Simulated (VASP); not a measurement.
A convergence study with VASP on Si (diamond): one setting is varied, all else stays as given below, so the limit is that of these other settings. Each run relaxes cell and ions from the cell shown.

```
CELL_PARAMETERS angstrom
      0.00000     2.71550     2.71550
      2.71550     0.00000     2.71550
      2.71550     2.71550     0.00000
ATOMIC_POSITIONS crystal
  Si 0.00000 0.00000 0.00000
  Si 0.25000 0.25000 0.25000
```

Calculation: LDA (Ceperley-Alder, Perdew-Zunger), VASP's LDA PAW potentials (set 64) (plane waves; VASP). The tightest run used: 550 eV cut-off, 12×12×12 Γ-centred mesh, Gaussian smearing of 0.050 eV, potentials Si.

Gaps are read on the run's mesh, which can miss a band edge.

The settings run are 2×2×2 mesh; 3×3×3 mesh; 4×4×4 mesh; 5×5×5 mesh; 6×6×6 mesh; 8×8×8 mesh; 9×9×9 mesh; 10×10×10 mesh; 11×11×11 mesh; 12×12×12 mesh. From which on does the relaxed volume stay within 0.05 Å³/atom of the tightest run?

From 5×5×5 mesh on: it is off by 0.045 there and by no more than 0.05 in any finer run, while 4×4×4 mesh is off by 0.130.
```tsv
setting	relaxed volume (Å³/atom)	E (eV/atom)	gap on the mesh (eV)	irreducible k-points	difference judged (Å³/atom)
2×2×2 mesh	21.294	-4.6688	0.519	3	1.580
3×3×3 mesh	20.115	-5.6373	0.569	4	0.400
4×4×4 mesh	19.844	-5.8601	0.556	8	0.130
5×5×5 mesh	19.759	-5.9253	0.445	10	0.045
6×6×6 mesh	19.730	-5.9469	0.571	16	0.016
8×8×8 mesh	19.716	-5.9578	0.490	29	0.002
9×9×9 mesh	19.715	-5.9591	0.452	35	0.000
10×10×10 mesh	19.715	-5.9596	0.454	47	0.000
11×11×11 mesh	19.715	-5.9598	0.464	56	0.000
12×12×12 mesh	19.715	-5.9599	0.443	72	0.000
```

The compound is Si in the diamond structure.
